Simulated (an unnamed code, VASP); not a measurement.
# RbW (linear W-Rb chain) in two plane-wave programs, part 2 of 2

One calculation is typed for both programs; each brings its own data sets. How far apart do they land? The structure shown is the end of the unnamed-code relaxation below.

VASP 6.6.1 and the unnamed code.

So far: Starting point; the unnamed code: relaxation, PBE.

## Step 3: VASP: single point, PBE

Level of this step: VASP Kohn-Sham DFT of a periodic cell, PBE, VASP PAW PBE potentials, recommended, spin-polarised from a ferromagnetic start; plane waves and PAW (W_sv, Rb_sv) (VASP).

The same cell, functional, mesh and smearing now go to VASP, with its own data sets.

Lines of VASP's logs that name or quote its potential files are left out.

Input file INCAR:

```
PREC = Accurate
ENCUT = 520
EDIFF = 1E-6
ISMEAR = -1
SIGMA = 0.05
LREAL = False
LASPH = True
NELM = 150
ALGO = Normal
ISIF = 2
LWAVE = False
LCHARG = True
ISPIN = 2
MAGMOM = 2 0.5
LORBIT = 11
LMAXMIX = 4
GGA = PE
LELF = True
LVHAR = True
NBANDS = 22
```

Input file POSCAR:

```
RbW
1.0
    7.5000000000      0.0000000000      0.0000000000
    0.0000000000      7.5000000000      0.0000000000
    0.0000000000      0.0000000000      6.9874041462
W Rb
1 1
Direct
    0.5000000000      0.5000000000      0.0000000000
    0.5000000000      0.5000000000      0.5000000000
```

Input file KPOINTS:

```
regular mesh
0
Gamma
  1 1 11
```

PAW data sets: W_sv and Rb_sv (PBE family, release 64).

Started as:

```bash
> mpirun -np 1 vasp_std > vasp.out
```

Numbers of over 12 decimals in the logs are rounded to 6 here.

The log of the run:

```text
[banner, memory and clock lines left out]
POSCAR found type information on POSCAR W Rb
 POSCAR found :  2 types and       2 ions
 LDA part: xc-table for (Slater+PW92), standard interpolation
 POSCAR, INCAR and KPOINTS ok, starting setup
 FFT: planning ... GRIDC
 FFT: planning ... GRID_SOFT
 FFT: planning ... GRID
 WAVECAR not read
 entering main loop
N       E                     dE             d eps       ncg     rms          rms(c)
DAV:   1     0.128996777258E+03    0.12900E+03   -0.10690E+04   632   0.717E+02
DAV:   2     0.141990249076E+02   -0.11480E+03   -0.11123E+03   656   0.166E+02
DAV:   3    -0.388423180107E+01   -0.18083E+02   -0.16958E+02   802   0.496E+01
DAV:   4    -0.532063095587E+01   -0.14364E+01   -0.14106E+01   826   0.112E+01
DAV:   5    -0.534913500494E+01   -0.28504E-01   -0.28499E-01   788   0.159E+00    0.727E+00
DAV:   6    -0.545687258230E+01   -0.10774E+00   -0.36198E+00   546   0.754E+00    0.249E+00
DAV:   7    -0.612038732415E+01   -0.66351E+00   -0.10662E+00   534   0.345E+00    0.160E+00
DAV:   8    -0.651207312409E+01   -0.39169E+00   -0.59464E-01   588   0.185E+00    0.954E-01
DAV:   9    -0.662544689306E+01   -0.11337E+00   -0.28174E-01   610   0.138E+00    0.461E-01
DAV:  10    -0.663358824696E+01   -0.81414E-02   -0.34360E-02   600   0.891E-01    0.343E-01
DAV:  11    -0.663523516554E+01   -0.16469E-02   -0.64092E-03   588   0.324E-01    0.190E-01
DAV:  12    -0.664276514791E+01   -0.75300E-02   -0.73366E-03   576   0.260E-01    0.124E-01
DAV:  13    -0.664810894317E+01   -0.53438E-02   -0.45848E-03   546   0.183E-01    0.595E-02
DAV:  14    -0.665031088801E+01   -0.22019E-02   -0.24329E-03   612   0.149E-01    0.333E-02
DAV:  15    -0.665117358455E+01   -0.86270E-03   -0.18843E-03   528   0.129E-01    0.196E-02
DAV:  16    -0.665135492511E+01   -0.18134E-03   -0.47882E-04   540   0.841E-02    0.101E-02
DAV:  17    -0.665162610839E+01   -0.27118E-03   -0.48101E-04   546   0.801E-02    0.656E-03
DAV:  18    -0.665162194563E+01    0.41628E-05   -0.20630E-04   486   0.540E-02    0.276E-03
DAV:  19    -0.665161946494E+01    0.24807E-05   -0.49854E-05   432   0.255E-02    0.159E-03
DAV:  20    -0.665162734809E+01   -0.78831E-05   -0.32413E-05   432   0.223E-02    0.651E-04
DAV:  21    -0.665162643337E+01    0.91472E-06   -0.33148E-05   444   0.221E-02    0.381E-04
DAV:  22    -0.665162338681E+01    0.30466E-05   -0.17672E-05   450   0.159E-02    0.185E-04
DAV:  23    -0.665162274279E+01    0.64401E-06   -0.65839E-06   468   0.970E-03
   1 F= -.66516227E+01 E0= -.66514442E+01  d E =-.357017E-03  mag=     5.0000
```

OUTCAR, selected parts (step 3):

```text
 ion  position               nearest neighbor table
   1  0.500  0.500  0.000-   2 3.49   2 3.49
   2  0.500  0.500  0.500-   1 3.49   1 3.49

The overall configuration has the point symmetry D_4h.

----------------------------------------------------------------------------------------

  volume of cell :     393.0415

  direct lattice vectors                    reciprocal lattice vectors
     7.500000000  0.000000000  0.000000000     0.133333333  0.000000000  0.000000000
     0.000000000  7.500000000  0.000000000     0.000000000  0.133333333  0.000000000
     0.000000000  0.000000000  6.987404146     0.000000000  0.000000000  0.143114664

 Following reciprocal coordinates:
            Coordinates               Weight
  0.000000  0.000000  0.000000      1.000000
  0.000000  0.000000  0.090909      2.000000
  0.000000  0.000000  0.181818      2.000000
  0.000000  0.000000  0.272727      2.000000
  0.000000  0.000000  0.363636      2.000000
  0.000000  0.000000  0.454545      2.000000
   k-points           NKPTS =      6   k-points in BZ     NKDIM =      6   number of bands    NBANDS=     22
   number of dos      NEDOS =    301   number of ions     NIONS =      2
   total plane-waves  NPLWV = 169344
   dimension x,y,z NGX =    56 NGY =   56 NGZ =   54
   dimension x,y,z NGXF=   112 NGYF=  112 NGZF=  108
   ions per type =               1   1
   NGX,Y,Z   is equivalent  to a cutoff of  12.41, 12.41, 12.85 a.u.
   NGXF,Y,Z  is equivalent  to a cutoff of  24.83, 24.83, 25.70 a.u.
 SYSTEM =  unknown system
[...]
5     -30.5478      1.00000
      6     -14.6766      1.00000
      7     -14.6766      1.00000
      8     -14.5976      1.00000
      9      -4.2066      1.00000
     10      -2.3623      1.00000
     11      -2.3486      1.00000
     12      -2.3486      1.00000
     13      -2.1691      0.99986
     14      -2.1396      0.99974
     15      -0.9188      0.00000
     16       0.0845      0.00000
     17       0.0845      0.00000
     18       0.6153      0.00000
     19       1.3780      0.00000
     20       1.9985      0.00000
     21       2.3925      0.00000
     22       2.4352      0.00000

 k-point     5 :       0.0000    0.0000    0.3636
  band No.  band energies     occupation
      1     -75.4184      1.00000
      2     -39.9621      1.00000
      3     -39.9186      1.00000
      4     -39.9186      1.00000
      5     -30.5477      1.00000
      6     -14.6767      1.00000
      7     -14.6767      1.00000
      8     -14.6041      1.00000
      9      -4.0782      1.00000
     10      -2.3233      0.99999
     11      -2.3233      0.99999
     12      -2.2785      0.99998
     13      -2.1657      0.99985
     14      -2.1377      0.99973
     15      -1.2181      0.00004
     16       0.0524      0.00000
     17       0.0524      0.00000
     18       0.7424      0.00000
     19       1.4229      0.00000
     20       1.7041      0.00000
     21       2.3381      0.00000
     22       2.3381      0.00000

 k-point     6 :       0.0000    0.0000    0.4545
  band No.  band energies     occupation
      1     -75.4185      1.00000
      2     -39.9621      1.00000
      3     -39.9186      1.00000
      4     -39.9186      1.00000
      5     -30.5476      1.00000
      6     -14.6768      1.00000
      7     -14.6768      1.00000
      8     -14.6079      1.00000
      9      -3.9959      1.00000
     10      -2.3078      0.99999
     11      -2.3078      0.99999
     12      -2.1999      0.99992
     13      -2.1638      0.99984
     14      -2.1365      0.99973
     15      -1.4230      0.00230
     16       0.0321      0.00000
     17       0.0321      0.00000
     18       0.8701      0.00000
     19       1.4534      0.00000
     20       1.4601      0.00000
     21       2.2918      0.00000
     22       2.2918      0.00000
 Fermi energy:        -1.7265675349

 spin component 2

 k-point     1 :       0.0000    0.0000    0.0000
  band No.  band energies     occupation
      1     -73.8222      1.00000
      2     -37.8505      1.00000
      3     -37.7283      1.00000
      4     -37.7283      1.00000
      5     -30.5321      1.00000
      6     -14.6651      1.00000
      7     -14.6651      1.00000
      8     -14.5513      1.00000
      9      -2.9573      1.00000
     10      -0.3113      0.00000
     11      -0.1683      0.00000
     12      -0.1683      0.00000
     13       0.2113      0.00000
     14       0.2720      0.00000
     15       0.4495      0.00000
     16       0.9591      0.00000
     17       0.9591      0.00000
     18       1.2051      0.00000
     19       1.7289      0.00000
     20       2.3554      0.00000
     21       2.5440      0.00000
     22       3.5257      0.00000

 k-point     2 :       0.0000    0.0000    0.0909
  band No.  band energies     occupation
      1     -73.8222      1.00000
      2     -37.8505      1.00000
      3     -37.7283      1.00000
      4     -37.7283      1.00000
      5     -30.5320      1.00000
      6     -14.6651      1.00000
      7     -14.6651      1.00000
      8     -14.5527      1.00000
      9      -2.9189      1.00000
     10      -0.2822      0.00000
     11      -0.1543      0.00000
     12      -0.1543      0.00000
     13       0.1401      0.00000
     14       0.2208      0.00000
     15       0.4536      0.00000
     16       0.9572      0.00000
     17       0.9572      0.00000
     18       1.2622      0.00000
     19       1.7183      0.00000
     20       2.4167      0.00000
     21       2.5340      0.00000
     22       3.3404      0.00000

 k-point     3 :       0.0000    0.0000    0.1818
  band No.  band energies     occupation
      1     -73.8222      1.00000
      2     -37.8506      1.00000
      3     -37.7283      1.00000
      4     -37.7283      1.00000
      5     -30.5319      1.00000
      6     -14.6652      1.00000
      7     -14.6652      1.00000
      8     -14.5565      1.00000
      9      -2.8083      1.00000
     10      -0.2037      0.00000
     11      -0.1487      0.00000
     12      -0.1149      0.00000
     13      -0.1149      0.00000
     14       0.2474      0.00000
     15       0.4646      0.00000
     16       0.9499      0.00000
     17       0.9499      0.00000
     18       1.3560      0.00000
     19       1.6879      0.00000
     20       2.5068      0.00000
     21       2.5394      0.00000
     22       3.0821      0.00000

 k-point     4 :       0.0000    0.0000    0.2727
  band No.  band energies     occupation
      1     -73.8222      1.00000
      2     -37.8506      1.00000
      3     -37.7283      1.00000
      4     -37.7283      1.00000
      5     -30.5317      1.00000
      6     -14.6653      1.00000
      7     -14.6653      1.00000
      8     -14.5615      1.00000
      9      -2.6403      1.00000
     10      -0.4987      0.00000
     11      -0.0619      0.00000
     12      -0.0586      0.00000
     13      -0.0586      0.00000
     14       0.2847      0.00000
     15       0.4794      0.00000
     16       0.9347      0.00000
     17       0.9347      0.00000
     18       1.4220      0.00000
     19       1.6439      0.00000
     20       2.4710      0.00000
     21       2.5225      0.00000
     22       2.8633      0.00000

------------------------ aborting loop because EDIFF is reached ----------------------------------------

  FORCE on cell =-STRESS in cart. coord.  units (eV):
  Direction    XX          YY          ZZ          XY          YZ          ZX
  --------------------------------------------------------------------------------------
  augment    64.03704    64.03704    63.31535     0.00000     0.00000    -0.00000
  -------------------------------------------------------------------------------------
  Total       -0.4487526     -0.4487526      0.0926367      0.0000000      0.0000000     -0.0000000
  in kB       -1.8292756     -1.8292756      0.3776203      0.0000000      0.0000000     -0.0000000
  external PRESSURE =      -1.0936437 kB  Pullay stress =       0.0000000 kB

 VOLUME and BASIS-vectors are now :
 -----------------------------------------------------------------------------
  energy-cutoff  :      520.00
  volume of cell :      393.04
      direct lattice vectors                 reciprocal lattice vectors
     7.500000000  0.000000000  0.000000000     0.133333333  0.000000000  0.000000000
     0.000000000  7.500000000  0.000000000     0.000000000  0.133333333  0.000000000
     0.000000000  0.000000000  6.987404146     0.000000000  0.000000000  0.143114664

 POSITION                                       TOTAL-FORCE (eV/Angst)
 -----------------------------------------------------------------------------------
      3.75000      3.75000      0.00000         0.000000      0.000000      0.000000
      3.75000      3.75000      3.49370         0.000000      0.000000      0.000000
 -----------------------------------------------------------------------------------
    total drift:                                0.000000      0.000000      0.000000

  FREE ENERGIE OF THE ION-ELECTRON SYSTEM (eV)
  ---------------------------------------------------
  free  energy   TOTEN  =        -6.6516227428 eV

  energy  without entropy=       -6.6512657257  energy(sigma->0) =       -6.65144423

 total charge
# of ion       s       p       d       tot
------------------------------------------
    1        2.449   5.930   3.451  11.830
    2        1.949   5.329   0.026   7.304
--------------------------------------------------
tot          4.399  11.259   3.477  19.134

 magnetization (x)
# of ion       s       p       d       tot
------------------------------------------
    1        0.087   0.006   3.431   3.523
    2       -0.003   0.007   0.016   0.020
--------------------------------------------------
tot          0.084   0.013   3.446   3.543

[... 2 further parts left out ...]
```

## Step 4: Comparison

Known differences besides the potentials themselves: the cutoff is 420 eV in the unnamed code and 520 eV in VASP; the unnamed code's pressure holds a Pulay correction, VASP's none; site moments are counted in spheres of each program's own size. Total energies have different zeros and are not compared.

Both answers:

| quantity | unnamed code | VASP | difference |
| --- | --- | --- | --- |
| pressure (GPa) | -0.11 | -0.11 | 0.00 |
| total moment (μB) | 5.00 | 5.00 | 0.00 |
| moment on W1 (μB) | 4.05 | 3.52 | +0.53 |

## Step 5: Results

```yaml
difference_in_total_moment_single_point_pbe: 0 μB
```

What this shows: The difference in total moment is 0 μB (single point, PBE). 1 further pair of this series is not shown here. How closely two codes agree says nothing of how well the functional describes the real material.

[Lines on the potential files, build, host, timing and source positions are cut from VASP's logs without a mark.]

[Logs are printed without paths, hosts, clocks, repeated set-up lines and the standing remarks that a program may print on its own settings, such as how far it seeks lower states.]

[Hosts, paths, dates, database ids (printed as entryN), source tags and the programs' standing remarks are cut or masked in the printed files.]

[VASP runs that did not converge can be left out without a line of their own.]
